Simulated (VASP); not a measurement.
The cell holds one Ag (fcc) (211) slab, with vacuum along c, ions free to move until forces fall under 0.03 eV/Å, no reconstruction beyond this cell, dipole correction on.

Data:

```
Ag
1.0
    7.18363     0.00000     0.00000
    0.00000     2.93271     0.00000
    0.00000     0.00000    30.44957
Ag
18
Direct
  0.66967   0.25000   0.26695
  0.99927   0.75000   0.29136
  0.32917   0.25000   0.31692
  0.66061   0.75000   0.34733
  0.00212   0.25000   0.37478
  0.33412   0.75000   0.40244
  0.66912   0.25000   0.43001
  0.00222   0.75000   0.45836
  0.33444   0.25000   0.48638
  0.66556   0.75000   0.51362
  0.99778   0.25000   0.54164
  0.33088   0.75000   0.56999
  0.66588   0.25000   0.59756
  0.99788   0.75000   0.62522
  0.33939   0.25000   0.65267
  0.67083   0.75000   0.68308
  0.00073   0.25000   0.70864
  0.33033   0.75000   0.73305
```

Computed with PBE GGA, VASP's PBE PAW potentials (set 64) (plane waves; VASP 6.6.1). Run with 400 eV cut-off, 4×9×1 Γ-centred mesh, first-order Methfessel-Paxton smearing of 0.10 eV, potentials Ag.

Slab and bulk use different k-meshes, so the surface energy is good to a few per cent at best.

Predict its surface energy, work function, band gap (on the k-mesh).

```json
{
 "surface_energy": "0.80 J/m²",
 "work_function": "4.26 eV",
 "band gap (on the k-mesh)": "none (metal, semimetal or under 0.01 eV)"
}
```

The cell is a thin slab with vacuum, built from Ag (fcc): (211) face.
